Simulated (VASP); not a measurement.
# CuGeOs (P-6m2) in VASP: reference runs

Aim: a first look at CuGeOs with PBE, on the cell as given.

All numbers are computed with VASP 6.6.1; they aren't measurements. Logs are shortened: lines on timing, memory, paths and dates and some standing lists are left out, and cuts for length are marked.

### 1 The structure

Symmetry: P-6m2, No. 187, hexagonal system. The conventional cell has a = 3.909 Å, b = 3.909 Å, c = 3.685 Å, α = 90.00°, β = 90.00°, γ = 120.00°. Cu (site symmetry -6m2) has 3 Os at 2.26 Å as nearest neighbours. Ge (site symmetry -6m2) is surrounded by 6 Os at 2.91 Å and 6 Cu at 2.91 Å. Os (site symmetry -6m2) has 3 Cu at 2.26 Å as nearest neighbours.

The cell was built by a generator and needn't be a form met in nature.

### 2 Single point, PBE

The input, INCAR:

```
  PREC = Accurate
  ENCUT = 520
  EDIFF = 1E-7
  ISMEAR = -1
  SIGMA = 0.05
  LREAL = F
  LASPH = T
  NELM = 60
  ALGO = Normal
  ISIF = 2
  LWAVE = F
  LCHARG = T
  GGA = PE
  LELF = T
  LVHAR = T
  NBANDS = 24
```

The input, KPOINTS:

```
regular mesh
0
Gamma
  8 8 7
```

The input, POSCAR:

```
CuGeOs
1.0
    3.9088875200      0.0000000000      0.0000000000
   -1.9544437600      3.3851958900      0.0000000000
    0.0000000000      0.0000000000      3.6849647600
Cu Ge Os
1 1 1
Direct
    0.0000000000      0.0000000000      0.5000000000
    0.6666666700      0.3333333300      0.0000000000
    0.3333333300      0.6666666700      0.5000000000
```

Potentials or basis: VASP PAW PBE potentials, release 64 (Cu, Ge_d, Os).

Started as:

```console
cat potpaw_PBE.64/Cu/POTCAR potpaw_PBE.64/Ge_d/POTCAR potpaw_PBE.64/Os/POTCAR > POTCAR
mpirun -np 1 vasp_std > vasp.out
```

OUTCAR:

```text
PREC = Accurate
   ENCUT = 520
   EDIFF = 1E-7
   ISMEAR = -1
   LREAL = F
   LASPH = T
   NELM = 60
   ISIF = 2
   GGA = PE

 ion  position               nearest neighbor table
   1  0.000  0.000  0.500-   3 2.26   3 2.26   3 2.26
   2  0.667  0.333  0.000-   3 2.91   3 2.91   3 2.91   3 2.91   3 2.91   3 2.91
   3  0.333  0.667  0.500-   1 2.26   1 2.26   1 2.26   2 2.91   2 2.91   2 2.91   2 2.91   2 2.91
                             2 2.91

  LATTYP: Found a hexagonal cell.
 ALAT       =     3.9088875200
 C/A-ratio  =     0.9427144529

  Lattice vectors:

 A1 = (   3.9088875200,   0.0000000000,   0.0000000000)
 A2 = (  -1.9544437600,   3.3851958900,   0.0000000000)
 A3 = (   0.0000000000,   0.0000000000,   3.6849647600)

Analysis of symmetry for initial positions (statically):
=====================================================================
 Subroutine PRICEL returns:
 Original cell was already a primitive cell.

 Routine SETGRP: Setting up the symmetry group for a
 hexagonal supercell.

 Subroutine GETGRP returns: Found 12 space group operations
 (whereof 12 operations were pure point group operations)
 out of a pool of 24 trial point group operations.

The static configuration has the point symmetry D_3h.

Analysis of symmetry for dynamics (positions and initial velocities):
=====================================================================
 Subroutine PRICEL returns:
 Original cell was already a primitive cell.

 Routine SETGRP: Setting up the symmetry group for a
 hexagonal supercell.

 Subroutine GETGRP returns: Found 12 space group operations
 (whereof 12 operations were pure point group operations)
 out of a pool of 24 trial point group operations.

The dynamic configuration has the point symmetry D_3h.

 Subroutine INISYM returns: Found 12 space group operations
 (whereof 12 operations are pure point group operations),
 and found     1 'primitive' translations

----------------------------------------------------------------------------------------

                                     Primitive cell

  volume of cell :      48.7607

  direct lattice vectors                    reciprocal lattice vectors
     3.908887520  0.000000000  0.000000000     0.255827264  0.147701940  0.000000000
    -1.954443760  3.385195890  0.000000000     0.000000000  0.295403880  0.000000000
     0.000000000  0.000000000  3.684964760     0.000000000  0.000000000  0.271373016

  length of vectors
     3.908887520  3.908887518  3.684964760     0.295403880  0.295403880  0.271373016

[... 83 lines left out ...]
   LREAL  =      F    real-space projection
   EDIFFG = 0.1E-05   stopping-criterion for IOM
   NSW    =      0    number of steps for IOM
   IBRION =     -1    ionic relax: 0-MD 1-quasi-New 2-CG
   NFREE  =      0    steps in history (QN), initial steepest desc. (CG)
   ISIF   =      2    stress and relaxation
   ISYM   =      2    0-nonsym 1-usesym 2-fastsym
   POTIM  = 0.5000    time-step for ionic-motion
   TEBEG  =    0.0;   TEEND  =   0.0 temperature during run
   PSTRESS=    0.0 pullay stress
   NELECT =      33.0000    total number of electrons
   NUPDOWN=      -1.0000    fix difference up-down
   EMIN   =  10.00;   EMAX   =-10.00  energy-range for DOS
   EFERMI =   0.00;   METHOD = LEGACY
   ISMEAR =    -1;   SIGMA  =   0.05  broadening in eV -4-tet -1-fermi 0-gaus
   EFERMI_NEDOS =   21; number of points for ismear=-14 and -15
   IALGO  =     38    algorithm
   IMIX   =      4    mixing-type and parameters
     AMIX     =   0.40;   BMIX     =  1.00
     AMIX_MAG =   1.60;   BMIX_MAG =  1.00
  volume/ion in A,a.u.               =      16.25       109.68
  Fermi-wavevector in a.u.,A,eV,Ry     =   1.437329  2.716157 28.108456  2.065913
  Thomas-Fermi vector in A             =   2.556418
   LORBIT       =      0    0 simple, 1 ext, 2 COOP (PROOUT), +10 PAW based schemes
   GGA     = PE    functional components
   LHFCALC =     F    Hartree Fock is set to
   AEXX    =    0.0000 exact exchange contribution
   IVDW    =     0    specifies the selected vdW correction
   LEPSILON=     F    determine dielectric tensor
   LRPA    =     F    only Hartree local field effects (RPA)
 non-spin polarized calculation
  energy-cutoff  :      520.00
  volume of cell :       48.76
 maximum number of plane-waves:      1352
 NGX is ok and might be reduce to    30
   NGX = 15   NGY = 15   NGZ = 13

 number of electron      33.0000005 magnetization

 Free energy of the ion-electron system (eV)
  ---------------------------------------------------
  ext. energy  EPLUGINS =         0.00000000
  ---------------------------------------------------
  free energy    TOTEN  =       -16.33691840 eV

  energy without entropy =      -16.30073658  energy(sigma->0) =      -16.31882749

 E-fermi :   6.7814     XC(G=0): -12.0034

 val. band max:        6.7723421437   @ k =   0.1250   0.1250   0.4286
 cond. band min:       6.8007681930   @ k =   0.1250  -0.0000   0.1429
 fundamental gap:      0.0284260493
 Fermi energy:         6.7813778014

 k-point     1 :       0.0000    0.0000    0.0000
  band No.  band energies     occupation
      1     -18.0721      2.00000
      2     -18.0721      2.00000
      3     -18.0708      2.00000
      4     -18.0690      2.00000
      5     -18.0690      2.00000
      6      -4.4586      2.00000
[... 637 lines left out ...]
     23      15.0519      0.00000
     24      18.0018      0.00000

 [... further k-points ...]

------------------------ aborting loop because EDIFF is reached ----------------------------------------

  FORCE on cell =-STRESS in cart. coord.  units (eV):
  Direction    XX          YY          ZZ          XY          YZ          ZX
  --------------------------------------------------------------------------------------
  -------------------------------------------------------------------------------------
  Total        4.4522716      4.4522716     -5.4626742      0.0000000      0.0000000      0.0000000
  in kB      146.2924492    146.2924489   -179.4921943      0.0000000      0.0000000      0.0000000
  external PRESSURE =      37.6975680 kB  Pullay stress =       0.0000000 kB

 VOLUME and BASIS-vectors are now :
 -----------------------------------------------------------------------------
  energy-cutoff  :      520.00
  volume of cell :       48.76
      direct lattice vectors                 reciprocal lattice vectors
     3.908887520  0.000000000  0.000000000     0.255827264  0.147701940  0.000000000
    -1.954443760  3.385195890  0.000000000     0.000000000  0.295403880  0.000000000
     0.000000000  0.000000000  3.684964760     0.000000000  0.000000000  0.271373016

 POSITION                                       TOTAL-FORCE (eV/Angst)
 -----------------------------------------------------------------------------------
      0.00000      0.00000      1.84248        -0.000000      0.000000      0.000000
      1.95444      1.12840      0.00000        -0.000000      0.000000      0.000000
     -0.00000      2.25680      1.84248         0.000000      0.000000      0.000000
 -----------------------------------------------------------------------------------
    total drift:                               -0.000009      0.000005      0.000000

  FREE ENERGIE OF THE ION-ELECTRON SYSTEM (eV)
  ---------------------------------------------------
  free  energy   TOTEN  =       -16.3369184028 eV

  energy  without entropy=      -16.3007365840  energy(sigma->0) =      -16.31882749
```

OSZICAR:

```text
N       E                     dE             d eps       ncg     rms          rms(c)
DAV:   1     0.259017196089E+03    0.25902E+03   -0.14941E+04  2152   0.303E+03
DAV:   2     0.175592865547E+02   -0.24146E+03   -0.22538E+03  1928   0.592E+02
DAV:   3    -0.171946709350E+02   -0.34754E+02   -0.33213E+02  2328   0.161E+02
DAV:   4    -0.183487818220E+02   -0.11541E+01   -0.11515E+01  2168   0.337E+01
DAV:   5    -0.183751449384E+02   -0.26363E-01   -0.26362E-01  2304   0.561E+00    0.168E+01
DAV:   6    -0.209149188290E+02   -0.25398E+01   -0.31854E+01  2184   0.197E+02    0.142E+01
DAV:   7    -0.164972926556E+02    0.44176E+01   -0.10425E+01  2248   0.842E+01    0.372E+00
DAV:   8    -0.164029303376E+02    0.94362E-01   -0.16430E+00  2856   0.350E+01    0.302E+00
DAV:   9    -0.163370335559E+02    0.65897E-01   -0.40292E-01  2560   0.169E+01    0.135E+00
DAV:  10    -0.163402448586E+02   -0.32113E-02   -0.31550E-02  2640   0.531E+00    0.570E-01
DAV:  11    -0.163406078685E+02   -0.36301E-03   -0.29632E-02  2480   0.672E+00    0.545E-01
DAV:  12    -0.163368785608E+02    0.37293E-02   -0.72490E-03  2296   0.323E+00    0.108E-01
DAV:  13    -0.163369330832E+02   -0.54522E-04   -0.74022E-04  2472   0.215E-01    0.426E-02
DAV:  14    -0.163369230445E+02    0.10039E-04   -0.18949E-05  3144   0.826E-02    0.283E-02
DAV:  15    -0.163369184997E+02    0.45448E-05   -0.44166E-06  2760   0.715E-02    0.113E-02
DAV:  16    -0.163369184546E+02    0.45196E-07   -0.13332E-06  2880   0.114E-02    0.133E-03
DAV:  17    -0.163369184028E+02    0.51748E-07   -0.47044E-08  1048   0.243E-03
   1 F= -.16336918E+02 E0= -.16318827E+02  d E =-.361818E-01
```

stdout:

```text
POSCAR found type information on POSCAR CuGeOs
 POSCAR found :  3 types and       3 ions
 scaLAPACK will be used
 LDA part: xc-table for (Slater+PW92), standard interpolation
 POSCAR, INCAR and KPOINTS ok, starting setup
 FFT: planning ... GRIDC
 FFT: planning ... GRID_SOFT
 FFT: planning ... GRID
 WAVECAR not read
 entering main loop
```

Run time: 48 s. Hardware: 1 thread of Intel Xeon 6975P-C (Granite Rapids), shared host; peak memory 0.19 GiB.

What came out:

| Quantity | Value |
| --- | --- |
| Free energy | -16.3369 eV |
| Pressure | 3.8 GPa |
| Band gap on the k mesh | none (metal or under the smearing width) |

Levels at points of the mesh, in eV from the Fermi level:
```
           k point  band 14  band 15  band 16  band 17  band 18  band 19  band 20  band 21
(0.00, 0.00, 0.00)    -2.00    -0.73    -0.73    -0.09     1.10     3.19     3.19     6.53
(0.50, 0.00, 0.00)    -2.10    -0.81    -0.48    -0.40     0.12     2.67     3.91     6.57
```
